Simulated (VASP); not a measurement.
Computed with PBE GGA, VASP's PBE PAW potentials (set 64) (plane waves; VASP 6.6.1).

Input for VASP

KPOINTS:
```
Regular mesh
0
Gamma
 5 5 1
0 0 0
```

File POSCAR:
```
K(111) slab
1
    7.4670480000     0.0000000000    -0.0000000000
   -3.7335240000     6.4666530000    -0.0000000000
    0.0000000000    -0.0000000000    24.1452280000
K
6
Direct
  0.3333330000   0.6666670000   0.3421840000
  0.0000000000   0.0000000000   0.4053100000
  0.6666670000   0.3333330000   0.4684370000
  0.3333330000   0.6666670000   0.5315630000
  0.0000000000   0.0000000000   0.5946900000
  0.6666670000   0.3333330000   0.6578160000
```

INCAR:
```
LREAL=.FALSE.   ! projection in real space or not
LDIPOL=.TRUE.
NELMIN=4
IDIPOL=3
DIPOL=0.5 0.5 0.5
LASPH=.TRUE.
PREC=Normal
GGA=PE   ! PBE
ISIF=2
ISMEAR=1   ! Methfessel-Paxton
SIGMA=0.1   ! width (eV)
IBRION=2   ! conjugate gradients
ENCUT=400   ! plane-wave cut-off (eV)
EDIFFG=-0.03   ! ionic stop
LCHARG=.FALSE.
EDIFF=1E-5   ! SCF stop (eV)
NSW=50   ! most ionic steps
SYSTEM=K(111) slab
LWAVE=.TRUE.
NELM=100   ! most electronic steps
ALGO=Normal   ! blocked Davidson
```

POTCAR, in this order: K_sv (PBE.64 set). Program: vasp_std.

What VASP printed:

**OSZICAR**
```
       N       E                     dE             d eps       ncg     rms          rms(c)
DAV:   1     0.333293200306E+03    0.33329E+03   -0.19175E+04   480   0.951E+02
DAV:   2     0.382738226189E+02   -0.29502E+03   -0.29324E+03   400   0.261E+02
DAV:   3    -0.395175740072E+01   -0.42226E+02   -0.42131E+02   464   0.681E+01
DAV:   4    -0.570192771336E+01   -0.17502E+01   -0.17486E+01   416   0.208E+01
DAV:   5    -0.581551055913E+01   -0.11358E+00   -0.11358E+00   560   0.367E+00    0.538E+00
DAV:   6    -0.546470327820E+01    0.35081E+00   -0.77811E-01   352   0.234E+00    0.256E+00
DAV:   7    -0.539330660311E+01    0.71397E-01   -0.50305E-01   368   0.128E+00    0.713E-01
DAV:   8    -0.539148773569E+01    0.18189E-02   -0.69518E-02   360   0.893E-01    0.291E-01
DAV:   9    -0.538944818318E+01    0.20396E-02   -0.68576E-03   392   0.278E-01    0.132E-01
DAV:  10    -0.539028041738E+01   -0.83223E-03   -0.27071E-03   344   0.257E-01    0.676E-02
DAV:  11    -0.539104551681E+01   -0.76510E-03   -0.11231E-03   320   0.142E-01    0.409E-02
DAV:  12    -0.539162627721E+01   -0.58076E-03   -0.75172E-04   368   0.862E-02    0.308E-02
DAV:  13    -0.539197089849E+01   -0.34462E-03   -0.27507E-04   288   0.528E-02    0.161E-02
DAV:  14    -0.539210093397E+01   -0.13004E-03   -0.86392E-05   248   0.286E-02    0.100E-02
DAV:  15    -0.539216449211E+01   -0.63558E-04   -0.50054E-05   208   0.231E-02    0.673E-03
DAV:  16    -0.539219013942E+01   -0.25647E-04   -0.90150E-06   232   0.964E-03    0.344E-03
DAV:  17    -0.539221567966E+01   -0.25540E-04   -0.11507E-05   200   0.645E-03    0.187E-03
DAV:  18    -0.539223330231E+01   -0.17623E-04   -0.70868E-06   208   0.576E-03    0.147E-03
DAV:  19    -0.539225306563E+01   -0.19763E-04   -0.30037E-06   200   0.390E-03    0.108E-03
DAV:  20    -0.539226208869E+01   -0.90231E-05   -0.74506E-07   200   0.183E-03
   1 F= -.53922621E+01 E0= -.53877916E+01  d E =-.539226E+01
       N       E                     dE             d eps       ncg     rms          rms(c)
DAV:   1    -0.539263262004E+01   -0.37955E-03   -0.64137E-02   320   0.127E+00    0.384E-02
DAV:   2    -0.539275836103E+01   -0.12574E-03   -0.13634E-03   368   0.232E-01    0.160E-02
DAV:   3    -0.539276435123E+01   -0.59902E-05   -0.85927E-05   400   0.323E-02    0.112E-02
DAV:   4    -0.539276430237E+01    0.48859E-07   -0.14434E-06   160   0.771E-03
   2 F= -.53927643E+01 E0= -.53883020E+01  d E =-.502214E-03
       N       E                     dE             d eps       ncg     rms          rms(c)
DAV:   1    -0.539306773835E+01   -0.30339E-03   -0.57571E-01   320   0.381E+00    0.113E-01
DAV:   2    -0.539418421835E+01   -0.11165E-02   -0.12167E-02   360   0.695E-01    0.493E-02
DAV:   3    -0.539423454704E+01   -0.50329E-04   -0.76811E-04   496   0.964E-02    0.347E-02
DAV:   4    -0.539423120766E+01    0.33394E-05   -0.60485E-06   200   0.181E-02
   3 F= -.53942312E+01 E0= -.53897948E+01  d E =-.196912E-02
       N       E                     dE             d eps       ncg     rms          rms(c)
DAV:   1    -0.539249226548E+01    0.17423E-02   -0.22991E+00   320   0.760E+00    0.225E-01
DAV:   2    -0.539692657315E+01   -0.44343E-02   -0.48411E-02   360   0.139E+00    0.986E-02
DAV:   3    -0.539712474494E+01   -0.19817E-03   -0.30089E-03   496   0.190E-01    0.692E-02
DAV:   4    -0.539710844470E+01    0.16300E-04   -0.27525E-05   352   0.364E-02    0.477E-02
DAV:   5    -0.539709759558E+01    0.10849E-04   -0.70913E-05   336   0.595E-02    0.131E-02
DAV:   6    -0.539709921084E+01   -0.16153E-05   -0.10758E-05   216   0.157E-02
   4 F= -.53970992E+01 E0= -.53927224E+01  d E =-.483712E-02
       N       E                     dE             d eps       ncg     rms          rms(c)
DAV:   1    -0.538394502196E+01    0.13153E-01   -0.92575E+00   320   0.152E+01    0.451E-01
DAV:   2    -0.540188757903E+01   -0.17943E-01   -0.19537E-01   360   0.278E+00    0.197E-01
DAV:   3    -0.540266931958E+01   -0.78174E-03   -0.12013E-02   496   0.380E-01    0.139E-01
DAV:   4    -0.540260889230E+01    0.60427E-04   -0.11595E-04   392   0.739E-02    0.959E-02
DAV:   5    -0.540256293631E+01    0.45956E-04   -0.24747E-04   344   0.111E-01    0.297E-02
DAV:   6    -0.540256917467E+01   -0.62384E-05   -0.46355E-05   352   0.303E-02
   5 F= -.54025692E+01 E0= -.53983345E+01  d E =-.103071E-01
       N       E                     dE             d eps       ncg     rms          rms(c)
DAV:   1    -0.533822450387E+01    0.64338E-01   -0.37196E+01   320   0.305E+01    0.886E-01
DAV:   2    -0.540988817582E+01   -0.71664E-01   -0.77732E-01   360   0.557E+00    0.391E-01
DAV:   3    -0.541272965281E+01   -0.28415E-02   -0.44453E-02   496   0.746E-01    0.280E-01
DAV:   4    -0.541248186705E+01    0.24779E-03   -0.50680E-04   392   0.156E-01    0.191E-01
DAV:   5    -0.541230171278E+01    0.18015E-03   -0.79005E-04   344   0.197E-01    0.748E-02
DAV:   6    -0.541232561450E+01   -0.23902E-04   -0.16810E-04   472   0.578E-02    0.566E-02
DAV:   7    -0.541233831187E+01   -0.12697E-04   -0.98315E-06   216   0.170E-02    0.352E-02
DAV:   8    -0.541235415410E+01   -0.15842E-04   -0.13837E-05   240   0.136E-02    0.106E-02
DAV:   9    -0.541235598424E+01   -0.18301E-05   -0.35130E-06   272   0.111E-02
   6 F= -.54123560E+01 E0= -.54084067E+01  d E =-.200939E-01
       N       E                     dE             d eps       ncg     rms          rms(c)
DAV:   1    -0.513160823299E+01    0.28075E+00   -0.15113E+02   320   0.612E+01    0.170E+00
DAV:   2    -0.541861625177E+01   -0.28701E+00   -0.31047E+00   360   0.112E+01    0.743E-01
DAV:   3    -0.542762337478E+01   -0.90071E-02   -0.14479E-01   496   0.143E+00    0.544E-01
DAV:   4    -0.542643427048E+01    0.11891E-02   -0.24648E-03   392   0.351E-01    0.362E-01
DAV:   5    -0.542570952449E+01    0.72475E-03   -0.19828E-03   344   0.314E-01    0.188E-01
DAV:   6    -0.542574656811E+01   -0.37044E-04   -0.52393E-04   536   0.108E-01    0.131E-01
DAV:   7    -0.542575859072E+01   -0.12023E-04   -0.14205E-04   360   0.850E-02    0.563E-02
DAV:   8    -0.542580121277E+01   -0.42622E-04   -0.13345E-04   440   0.436E-02    0.148E-02
DAV:   9    -0.542580923434E+01   -0.80216E-05   -0.79911E-06   288   0.150E-02
   7 F= -.54258092E+01 E0= -.54217683E+01  d E =-.335471E-01
```

OUTCAR:
```
------------------------ aborting loop because EDIFF is reached ----------------------------------------
  FORCE on cell =-STRESS in cart. coord.  units (eV):
  Direction    XX          YY          ZZ          XY          YZ          ZX
  --------------------------------------------------------------------------------------
  Total       -0.0110400     -0.0110400     -0.2554073      0.0000000      0.0000000     -0.0000000
  in kB       -0.0151712     -0.0151712     -0.3509814      0.0000000      0.0000000     -0.0000000
  external PRESSURE =      -0.1271079 kB  Pullay stress =       0.0000000 kB
  volume of cell :     1165.90
      direct lattice vectors                 reciprocal lattice vectors
     7.467048000  0.000000000  0.000000000     0.133921732  0.077319751  0.000000000
    -3.733524000  6.466653000  0.000000000     0.000000000  0.154639502  0.000000000
     0.000000000  0.000000000 24.145228000     0.000000000  0.000000000  0.041416051
 POSITION                                       TOTAL-FORCE (eV/Angst)
 -----------------------------------------------------------------------------------
     -0.00000      4.31110      8.50495        -0.000000      0.000000      0.028849
      0.00000      0.00000      9.85658         0.000000      0.000000      0.001521
      3.73353      2.15555     11.10729        -0.000000      0.000000     -0.004330
     -0.00000      4.31110     13.03794         0.000000     -0.000000      0.004330
      0.00000      0.00000     14.28865         0.000000      0.000000     -0.001521
      3.73353      2.15555     15.64028        -0.000000     -0.000000     -0.028849
 -----------------------------------------------------------------------------------
    total drift:                                0.000000     -0.000000      0.000000
  FREE ENERGIE OF THE ION-ELECTRON SYSTEM (eV)
  ---------------------------------------------------
  free  energy   TOTEN  =        -5.4258092343 eV

  energy  without entropy=       -5.4136863551  energy(sigma->0) =       -5.42176827

 reached required accuracy - stopping structural energy minimisation
```
(Selected blocks of OUTCAR.)

### CONTCAR
```
K(111) slab
   1.00000000000000
     7.4670480000000001    0.0000000000000000    0.0000000000000000
    -3.7335240000000001    6.4666530000000000    0.0000000000000000
     0.0000000000000000    0.0000000000000000   24.1452279999999995
  K
     6
Direct
     0.3333330000000032    0.6666669999999968    0.3522414008378090
     0.0000000000000000    0.0000000000000000    0.4082204458850427
     0.6666669999999968    0.3333330000000032    0.4600200693972798
     0.3333330000000032    0.6666669999999968    0.5399799306027202
     0.0000000000000000    0.0000000000000000    0.5917795541149573
     0.6666669999999968    0.3333330000000032    0.6477585991621910
```

The cell is a thin slab with vacuum, built from K (bcc): (111) face.
